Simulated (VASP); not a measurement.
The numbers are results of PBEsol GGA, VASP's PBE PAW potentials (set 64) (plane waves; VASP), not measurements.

VASP input:

File POSCAR:
```
GaP
1
    3.7697180250     0.0000000000     0.0000000000
    0.0000000000     3.7697180250     0.0000000000
    0.0000000000     0.0000000000     5.5243204097
Ga P
2 2
Direct
  0.0000000000   0.0000000000   0.0000000000
  0.5000000000   0.5000000000   0.5000000000
  0.5000000000   0.0000000000   0.2500000000
  0.0000000000   0.5000000000   0.7500000000
```

File KPOINTS_OPT:
```
k-points along high-symmetry lines
15
Line-mode
Reciprocal
  0.000000   0.000000   0.000000 ! GAMMA
  0.500000   0.500000   0.000000 ! S

  0.000000   0.000000   0.000000 ! GAMMA
  0.000000   0.000000   0.500000 ! Z

  0.000000   0.000000   0.000000 ! GAMMA
  0.500000   0.000000   0.000000 ! X

  0.000000   0.000000   0.000000 ! GAMMA
  0.000000   0.500000   0.000000 ! Y

  0.000000   0.000000   0.000000 ! GAMMA
  0.500000   0.000000   0.500000 ! U

  0.000000   0.000000   0.000000 ! GAMMA
  0.000000   0.500000   0.500000 ! T

  0.500000   0.500000   0.000000 ! S
  0.500000   0.500000   0.500000 ! R

  0.000000   0.000000   0.500000 ! Z
  0.500000   0.500000   0.500000 ! R
```

### KPOINTS
```
Automatic mesh
0
Gamma
6 6 4
0 0 0
```

**INCAR**
```
SYSTEM = GaP
PREC = Accurate
ENCUT = 400
EDIFF = 1E-6
NELM = 100
ALGO = Normal
LREAL = .FALSE.
LASPH = .TRUE.
ISMEAR = 0
SIGMA = 0.05
GGA = PS
LMAXMIX = 4
LWAVE = .TRUE.
LCHARG = .FALSE.
LORBIT = 11
ISIF = 2
```

POTCAR, in this order: Ga_d P (PBE.64 set). Program: vasp_std.

The run wrote:

### OSZICAR
```
       N       E                     dE             d eps       ncg     rms          rms(c)
DAV:   1     0.208157088017E+03    0.20816E+03   -0.15678E+04  1342   0.211E+03
DAV:   2     0.208032307576E+01   -0.20608E+03   -0.20149E+03  1428   0.419E+02
DAV:   3    -0.197114303206E+02   -0.21792E+02   -0.21598E+02  1524   0.118E+02
DAV:   4    -0.203885551540E+02   -0.67712E+00   -0.67623E+00  1758   0.220E+01
DAV:   5    -0.203996941515E+02   -0.11139E-01   -0.11138E-01  1670   0.253E+00    0.606E+00
DAV:   6    -0.198864325560E+02    0.51326E+00   -0.10235E+00  1910   0.171E+01    0.368E+00
DAV:   7    -0.198067749905E+02    0.79658E-01   -0.41324E-01  1522   0.410E+00    0.139E+00
DAV:   8    -0.198028071802E+02    0.39678E-02   -0.71026E-02  1610   0.391E+00    0.271E-01
DAV:   9    -0.198024914000E+02    0.31578E-03   -0.89289E-03  1660   0.189E+00    0.740E-02
DAV:  10    -0.198025198866E+02   -0.28487E-04   -0.98762E-04  1666   0.338E-01    0.374E-02
DAV:  11    -0.198025767652E+02   -0.56879E-04   -0.21192E-04  1706   0.142E-01    0.252E-02
DAV:  12    -0.198025737667E+02    0.29985E-05   -0.30604E-05  1554   0.472E-02    0.206E-02
DAV:  13    -0.198025738894E+02   -0.12275E-06   -0.52542E-07  1006   0.601E-03
   1 F= -.19802574E+02 E0= -.19802574E+02  d E =-.292626E-14
       N       E                     dE             ncg
       N       E                     dE             ncg
       N       E                     dE             ncg
       N       E                     dE             ncg
```

**OUTCAR**
```
------------------------ aborting loop because EDIFF is reached ----------------------------------------
  FORCE on cell =-STRESS in cart. coord.  units (eV):
  Direction    XX          YY          ZZ          XY          YZ          ZX
  --------------------------------------------------------------------------------------
  Total        1.3591317      1.3591317     -0.1298517      0.0000000      0.0000000      0.0000000
  in kB       27.7380251     27.7380251     -2.6500956      0.0000000      0.0000000      0.0000000
  external PRESSURE =      17.6086515 kB  Pullay stress =       0.0000000 kB
  volume of cell :       78.50
      direct lattice vectors                 reciprocal lattice vectors
     3.769718025  0.000000000  0.000000000     0.265271830  0.000000000  0.000000000
     0.000000000  3.769718025  0.000000000     0.000000000  0.265271830  0.000000000
     0.000000000  0.000000000  5.524320410     0.000000000  0.000000000  0.181017741
  FREE ENERGIE OF THE ION-ELECTRON SYSTEM (eV)
  ---------------------------------------------------
  free  energy   TOTEN  =       -19.8025738894 eV

  energy  without entropy=      -19.8025738894  energy(sigma->0) =      -19.80257389

 total charge

# of ion       s       p       d       tot
------------------------------------------
    1        0.866   0.887  10.019  11.772
    2        0.866   0.887  10.019  11.772
    3        1.016   1.528   0.000   2.544
    4        1.016   1.528   0.000   2.544
--------------------------------------------------
tot          3.764   4.829  20.037  28.631
```
(Selected blocks of OUTCAR.)

The compound is GaP in the zinc blende structure. This cell is a film held at an in-plane strain of -2 % and -2 %.
